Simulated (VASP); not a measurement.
These are PBE GGA, VASP's PBE PAW potentials (set 64) (plane waves; VASP 6.6.1) values and carry that method's errors.

The input files of a VASP run:

### POSCAR
```
BiGa32As31
1.0
 11.5222104216   0.0000000000   0.0000000000
  0.0000000000  11.5222104216   0.0000000000
  0.0000000000   0.0000000000  11.5222104216
Ga As Bi
32 31 1
Cartesian
  5.7611052108   0.0000000000   0.0000000000
  8.6416578162   2.8805526054   0.0000000000
  8.6416578162   0.0000000000   2.8805526054
  0.0000000000   0.0000000000   0.0000000000
  2.8805526054   2.8805526054   0.0000000000
  5.7611052108   5.7611052108   0.0000000000
  8.6416578162   8.6416578162   0.0000000000
  2.8805526054   0.0000000000   2.8805526054
  5.7363324584   2.8366414615   2.9241065608
  8.6305504054   5.7487418790   2.8960038896
  5.7611052108   0.0000000000   5.7611052108
  8.6691498103   2.8613796473   5.8098672053
  8.6416578162   0.0000000000   8.6416578162
  0.0000000000   5.7611052108   0.0000000000
  2.8805526054   8.6416578162   0.0000000000
  0.0000000000   2.8805526054   2.8805526054
  2.8805526054   5.7611052108   2.8805526054
  5.7611052108   8.6416578162   2.8805526054
  0.0000000000   0.0000000000   5.7611052108
  2.8805526054   2.8805526054   5.7611052108
  5.7556897719   5.7330140618   5.8004305150
  8.6416578162   8.6416578162   5.7611052108
  2.8805526054   0.0000000000   8.6416578162
  5.7611052108   2.8805526054   8.6416578162
  8.6416578162   5.7611052108   8.6416578162
  0.0000000000   8.6416578162   2.8805526054
  0.0000000000   5.7611052108   5.7611052108
  2.8805526054   8.6416578162   5.7611052108
  0.0000000000   2.8805526054   8.6416578162
  2.8805526054   5.7611052108   8.6416578162
  5.7611052108   8.6416578162   8.6416578162
  0.0000000000   8.6416578162   8.6416578162
  7.2013815135   1.4402763027   1.4402763027
 10.0819341189   4.3208289081   1.4402763027
 10.0819341189   1.4402763027   4.3208289081
  1.4402763027   1.4402763027   1.4402763027
  4.3208289081   4.3208289081   1.4402763027
  7.2013815135   7.2013815135   1.4402763027
 10.0819341189  10.0819341189   1.4402763027
  4.3208289081   1.4402763027   4.3208289081
 10.0819341189   7.2013815135   4.3208289081
  7.2013815135   1.4402763027   7.2013815135
 10.0819341189   4.3208289081   7.2013815135
 10.0819341189   1.4402763027  10.0819341189
  1.4402763027   7.2013815135   1.4402763027
  4.3208289081  10.0819341189   1.4402763027
  1.4402763027   4.3208289081   4.3208289081
  4.3208289081   7.2013815135   4.3208289081
  7.2013815135  10.0819341189   4.3208289081
  1.4402763027   1.4402763027   7.2013815135
  4.3208289081   4.3208289081   7.2013815135
  7.2013815135   7.2013815135   7.2013815135
 10.0819341189  10.0819341189   7.2013815135
  4.3208289081   1.4402763027  10.0819341189
  7.2013815135   4.3208289081  10.0819341189
 10.0819341189   7.2013815135  10.0819341189
  1.4402763027  10.0819341189   4.3208289081
  1.4402763027   7.2013815135   7.2013815135
  4.3208289081  10.0819341189   7.2013815135
  1.4402763027   4.3208289081  10.0819341189
  4.3208289081   7.2013815135  10.0819341189
  7.2013815135  10.0819341189  10.0819341189
  1.4402763027  10.0819341189  10.0819341189
  7.2061401864   4.3684732482   4.3613409999
```

### INCAR
```
SYSTEM=BiGa32As31
PREC=Normal; ENCUT=400; LREAL=Auto
LASPH=T; ISYM=0; NELECT=254.0
EDIFF=1E-5; NELM=100; NELMIN=4
ALGO=Fast; LMAXMIX=4
ISMEAR=0; SIGMA=0.05
GGA=PE
IBRION=2; NSW=60; ISIF=2
EDIFFG=-0.03
LWAVE=F; LCHARG=F
```

KPOINTS:
```
Automatic
0
Gamma
 1 1 1
```

POTCAR, in this order: Ga As Bi (PBE.64 set). Program: vasp_gam.

Output

**OSZICAR**
```
       N       E                     dE             d eps       ncg     rms          rms(c)
DAV:   1     0.151873137048E+04    0.15187E+04   -0.91477E+04   320   0.112E+03
DAV:   2    -0.751689822501E+02   -0.15939E+04   -0.15166E+04   408   0.200E+02
DAV:   3    -0.259838897597E+03   -0.18467E+03   -0.18079E+03   384   0.712E+01
DAV:   4    -0.266009912379E+03   -0.61710E+01   -0.61113E+01   376   0.135E+01
DAV:   5    -0.266178833836E+03   -0.16892E+00   -0.16826E+00   408   0.215E+00    0.205E+01
RMM:   6    -0.262124487298E+03    0.40543E+01   -0.60684E+00   320   0.346E+00    0.120E+01
RMM:   7    -0.261420526550E+03    0.70396E+00   -0.95114E+00   320   0.420E+00    0.260E+00
RMM:   8    -0.261343763519E+03    0.76763E-01   -0.15994E+00   320   0.221E+00    0.878E-01
RMM:   9    -0.261310407598E+03    0.33356E-01   -0.11699E-01   326   0.649E-01    0.426E-01
RMM:  10    -0.261311953631E+03   -0.15460E-02   -0.26814E-02   324   0.255E-01    0.314E-01
RMM:  11    -0.261317607327E+03   -0.56537E-02   -0.13388E-02   320   0.207E-01    0.232E-01
RMM:  12    -0.261314642611E+03    0.29647E-02   -0.87632E-03   320   0.133E-01    0.494E-02
RMM:  13    -0.261315140108E+03   -0.49750E-03   -0.38480E-03   326   0.833E-02    0.671E-02
RMM:  14    -0.261314995462E+03    0.14465E-03   -0.26862E-04   321   0.347E-02    0.433E-02
RMM:  15    -0.261314889852E+03    0.10561E-03   -0.43461E-04   320   0.298E-02    0.865E-03
RMM:  16    -0.261314903841E+03   -0.13990E-04   -0.69676E-05   295   0.138E-02    0.107E-02
RMM:  17    -0.261314903529E+03    0.31246E-06   -0.76197E-06   192   0.527E-03
   1 F= -.26131490E+03 E0= -.26127831E+03  d E =-.261315E+03
       N       E                     dE             d eps       ncg     rms          rms(c)
DAV:   1    -0.261771276523E+03   -0.45637E+00   -0.57609E+00   352   0.420E+00    0.101E+00
RMM:   2    -0.261799644777E+03   -0.28368E-01   -0.45944E-01   320   0.103E+00    0.428E-01
RMM:   3    -0.261804206958E+03   -0.45622E-02   -0.70108E-02   328   0.409E-01    0.200E-01
RMM:   4    -0.261805062604E+03   -0.85565E-03   -0.12864E-02   338   0.167E-01    0.782E-02
RMM:   5    -0.261805226192E+03   -0.16359E-03   -0.20274E-03   338   0.765E-02    0.308E-02
RMM:   6    -0.261805259319E+03   -0.33127E-04   -0.39297E-04   354   0.321E-02    0.223E-02
RMM:   7    -0.261805267766E+03   -0.84466E-05   -0.62475E-05   265   0.146E-02
   2 F= -.26180527E+03 E0= -.26176782E+03  d E =-.490364E+00
       N       E                     dE             d eps       ncg     rms          rms(c)
DAV:   1    -0.261852525672E+03   -0.47266E-01   -0.16510E+00   344   0.220E+00    0.503E-01
RMM:   2    -0.261860106852E+03   -0.75812E-02   -0.11371E-01   320   0.521E-01    0.206E-01
RMM:   3    -0.261861410052E+03   -0.13032E-02   -0.17122E-02   332   0.206E-01    0.986E-02
RMM:   4    -0.261861592894E+03   -0.18284E-03   -0.27539E-03   333   0.824E-02    0.353E-02
RMM:   5    -0.261861650790E+03   -0.57896E-04   -0.53217E-04   340   0.393E-02    0.181E-02
RMM:   6    -0.261861657693E+03   -0.69024E-05   -0.10170E-04   294   0.164E-02    0.129E-02
RMM:   7    -0.261861661454E+03   -0.37616E-05   -0.19665E-05   200   0.818E-03
   3 F= -.26186166E+03 E0= -.26182349E+03  d E =-.546758E+00
       N       E                     dE             d eps       ncg     rms          rms(c)
DAV:   1    -0.261917681985E+03   -0.56024E-01   -0.18428E+00   336   0.248E+00    0.484E-01
RMM:   2    -0.261928380439E+03   -0.10698E-01   -0.12944E-01   320   0.619E-01    0.156E-01
RMM:   3    -0.261930316012E+03   -0.19356E-02   -0.20050E-02   330   0.247E-01    0.951E-02
RMM:   4    -0.261930357258E+03   -0.41246E-04   -0.26294E-03   323   0.982E-02    0.383E-02
RMM:   5    -0.261930421306E+03   -0.64048E-04   -0.68450E-04   344   0.470E-02    0.203E-02
RMM:   6    -0.261930432897E+03   -0.11591E-04   -0.17972E-04   322   0.220E-02    0.808E-03
RMM:   7    -0.261930432444E+03    0.45243E-06   -0.34108E-05   219   0.106E-02
   4 F= -.26193043E+03 E0= -.26189219E+03  d E =-.687710E-01
       N       E                     dE             d eps       ncg     rms          rms(c)
DAV:   1    -0.261937885167E+03   -0.74523E-02   -0.11804E+00   336   0.197E+00    0.381E-01
RMM:   2    -0.261944700736E+03   -0.68156E-02   -0.81889E-02   320   0.490E-01    0.122E-01
RMM:   3    -0.261945941487E+03   -0.12408E-02   -0.12701E-02   329   0.196E-01    0.756E-02
RMM:   4    -0.261945969063E+03   -0.27576E-04   -0.16772E-03   323   0.781E-02    0.300E-02
RMM:   5    -0.261946009813E+03   -0.40750E-04   -0.42743E-04   342   0.372E-02    0.162E-02
RMM:   6    -0.261946017017E+03   -0.72043E-05   -0.11292E-04   295   0.174E-02    0.634E-03
RMM:   7    -0.261946017028E+03   -0.11156E-07   -0.20598E-05   207   0.813E-03
   5 F= -.26194602E+03 E0= -.26190767E+03  d E =-.843556E-01
       N       E                     dE             d eps       ncg     rms          rms(c)
DAV:   1    -0.261957689408E+03   -0.11672E-01   -0.31063E-01   352   0.105E+00    0.207E-01
RMM:   2    -0.261959293598E+03   -0.16042E-02   -0.21990E-02   321   0.269E-01    0.748E-02
RMM:   3    -0.261959631757E+03   -0.33816E-03   -0.37560E-03   342   0.110E-01    0.466E-02
RMM:   4    -0.261959619645E+03    0.12112E-04   -0.41933E-04   320   0.408E-02    0.186E-02
RMM:   5    -0.261959631290E+03   -0.11645E-04   -0.12687E-04   325   0.209E-02    0.851E-03
RMM:   6    -0.261959630665E+03    0.62502E-06   -0.34756E-05   228   0.995E-03
   6 F= -.26195963E+03 E0= -.26192137E+03  d E =-.136136E-01
       N       E                     dE             d eps       ncg     rms          rms(c)
DAV:   1    -0.261961835066E+03   -0.22038E-02   -0.29309E-01   336   0.102E+00    0.201E-01
RMM:   2    -0.261963369204E+03   -0.15341E-02   -0.20784E-02   321   0.262E-01    0.720E-02
RMM:   3    -0.261963690265E+03   -0.32106E-03   -0.35381E-03   342   0.107E-01    0.455E-02
RMM:   4    -0.261963678829E+03    0.11436E-04   -0.39849E-04   320   0.397E-02    0.182E-02
RMM:   5    -0.261963690097E+03   -0.11268E-04   -0.12077E-04   323   0.204E-02    0.841E-03
RMM:   6    -0.261963689591E+03    0.50694E-06   -0.34383E-05   228   0.977E-03
   7 F= -.26196369E+03 E0= -.26192549E+03  d E =-.176726E-01
       N       E                     dE             d eps       ncg     rms          rms(c)
DAV:   1    -0.261966169850E+03   -0.24798E-02   -0.19291E-01   344   0.814E-01    0.151E-01
RMM:   2    -0.261967237389E+03   -0.10675E-02   -0.12778E-02   321   0.205E-01    0.491E-02
RMM:   3    -0.261967437921E+03   -0.20053E-03   -0.20273E-03   334   0.829E-02    0.320E-02
RMM:   4    -0.261967435966E+03    0.19549E-05   -0.25749E-04   321   0.321E-02    0.135E-02
RMM:   5    -0.261967441589E+03   -0.56234E-05   -0.70941E-05   270   0.158E-02
   8 F= -.26196744E+03 E0= -.26192926E+03  d E =-.375200E-02
```

### OUTCAR
```
------------------------ aborting loop because EDIFF is reached ----------------------------------------
  FORCE on cell =-STRESS in cart. coord.  units (eV):
  Direction    XX          YY          ZZ          XY          YZ          ZX
  --------------------------------------------------------------------------------------
  Total       -7.9153922     -7.9541309     -7.9235911      1.2592978     -0.1275433     -0.4983653
  in kB       -8.2904025     -8.3309765     -8.2989898      1.3189600     -0.1335860     -0.5219766
  external PRESSURE =      -8.3067896 kB  Pullay stress =       0.0000000 kB
  volume of cell :     1529.70
      direct lattice vectors                 reciprocal lattice vectors
    11.522210422  0.000000000  0.000000000     0.086788903  0.000000000  0.000000000
     0.000000000 11.522210422  0.000000000     0.000000000  0.086788903  0.000000000
     0.000000000  0.000000000 11.522210422     0.000000000  0.000000000  0.086788903
  FREE ENERGIE OF THE ION-ELECTRON SYSTEM (eV)
  ---------------------------------------------------
  free  energy   TOTEN  =      -261.9674415891 eV

  energy  without entropy=     -261.8910746273  energy(sigma->0) =     -261.92925811

 reached required accuracy - stopping structural energy minimisation
```
(Selected blocks of OUTCAR.)

### CONTCAR
```
BiGa32As31
   1.00000000000000
    11.5222104216000005    0.0000000000000000    0.0000000000000000
     0.0000000000000000   11.5222104216000005    0.0000000000000000
     0.0000000000000000    0.0000000000000000   11.5222104216000005
  Ga              As              Bi
    32    31     1
Direct
     0.4997395493764694    0.9986240651600079    0.9990677799361538
     0.7496005462444113    0.2501267009849732    0.9993723917555652
     0.7496762353133383    0.9990042060958253    0.2501732772528233
     0.9998830705796524    0.0000095924697299    0.0002384626098140
     0.2489076360358032    0.2498213924626067    0.9991609406505709
     0.5000963519937648    0.4994488623378150    0.9995166075518654
     0.7502067080765792    0.7512448712382264    0.9989145985249667
     0.2482967852868093    0.9982035041439631    0.2496575909780049
     0.4910817634263669    0.2405269205887601    0.2427976662149175
     0.7589374848369206    0.5088254316149587    0.2411838461364215
     0.5001847616383074    0.9986632691586323    0.5000577585178569
     0.7601026330973428    0.2401199422558986    0.5108148039522218
     0.7504126939703742    0.9982463822574336    0.7518575269505186
     0.0013574262320436    0.5002065059235971    0.9989282147961294
     0.2500663320555637    0.7498205757529783    0.0002615998377818
     0.0009664663327529    0.2502091961733980    0.2503017448946286
     0.2492868550547635    0.4995970890674792    0.2501940884949881
     0.5002607606298992    0.7506846650235263    0.2504842342612771
     0.0014088344310260    0.9983306481666335    0.5004951117871366
     0.2484817151546132    0.2499300908939687    0.4998447452555685
     0.4896319071504731    0.5091591278414216    0.5115547572773241
     0.7498575827757651    0.7509351037744095    0.4996688965450123
     0.2500619634845237    0.9999599775596019    0.7501407284513920
     0.5002584404282949    0.2498258691972220    0.7515779213615338
     0.7498099521473598    0.4998759729158644    0.7514048612099102
     0.0014030966866081    0.7512766095770638    0.2499401397886722
     0.0011292093402982    0.4999642742297022    0.4996781643091156
     0.2486396187512669    0.7512564047149087    0.5003857842517569
     0.0016432419901284    0.2494801756991955    0.7520531633006825
     0.2481329771131050    0.5005347938460882    0.7520762584299021
     0.4995813606354002    0.7515675841945206    0.7520483576790440
     0.9999095214226766    0.7498924468228203    0.7500775576921276
     0.6255088038588710    0.1227052896144017    0.1226412593693589
     0.8775331691162213    0.3743777328568637    0.1222966076287021
     0.8775893907230321    0.1224805991379938    0.3742281090020639
     0.1250574004594302    0.1250041037963635    0.1247594137335272
     0.3729005412491735    0.3753565643765789    0.1228192158056126
     0.6243784369925728    0.6275222032845651    0.1222660665657779
     0.8751351508393493    0.8750097779844807    0.1248161238602624
     0.3718344278099802    0.1217491660231414    0.3757480964384855
     0.8776813254100057    0.6276764124715345    0.3752906931111432
     0.6244257312105481    0.1220610192786848    0.6277852113765143
     0.8782791200664760    0.3759318507028581    0.6280331011135154
     0.8749886170227610    0.1249789347316737    0.8749321976753454
     0.1250525430060052    0.6251127598309093    0.1248471180543126
     0.3749885853778379    0.8749598544954877    0.1248519237115220
     0.1249935311962393    0.3751363258583856    0.3747451950742259
     0.3726548992128564    0.6272415670032135    0.3744465890423819
     0.6250518393850231    0.8750168823561230    0.3748191196045657
     0.1247831062291122    0.1248321793934299    0.6250638116234812
     0.3715335992019248    0.3739476214590478    0.6284046239905396
     0.6256723427034232    0.6279922200986920    0.6278824189993425
     0.8750473478159890    0.8750447664164612    0.6249147451625088
     0.3748726308018343    0.1248460045026656    0.8751699814846334
     0.6250138037014813    0.3750480705956127    0.8750647253172644
     0.8752002390392669    0.6252301798104476    0.8750460306091001
     0.1249744930771844    0.8749590799749978    0.3748185805482908
     0.1250691002714958    0.6252128242455477    0.6249132388646896
     0.3748933845856403    0.8748607544370336    0.6250645289502857
     0.1250597357625684    0.3750255869332560    0.8752496662734278
     0.3749947364785926    0.6250424779271825    0.8750177274596121
     0.6250161912902916    0.8751349089669963    0.8751577313293043
     0.1250189039975728    0.8750667813857831    0.8748612183518643
     0.6249983904145360    0.3752122479063615    0.3763973492126510
```

The cell is charged, with a uniform compensating background. The supercell is sampled at Γ alone, which is coarse: total energies, pressure and levels can be off, energies of defects by several tenths of an eV.

The cell is a supercell with a defect, built from GaAs (zinc blende): Bi_As, charge +2. Bi has as many valence electrons as As, and the two missing electrons come from three close levels at the top of the valence band, which are left partly filled. So this is Bi_As with two holes in the valence band, not a +2 state of a deep defect level. The run is not spin-polarised, so no state with unpaired spins was tried.
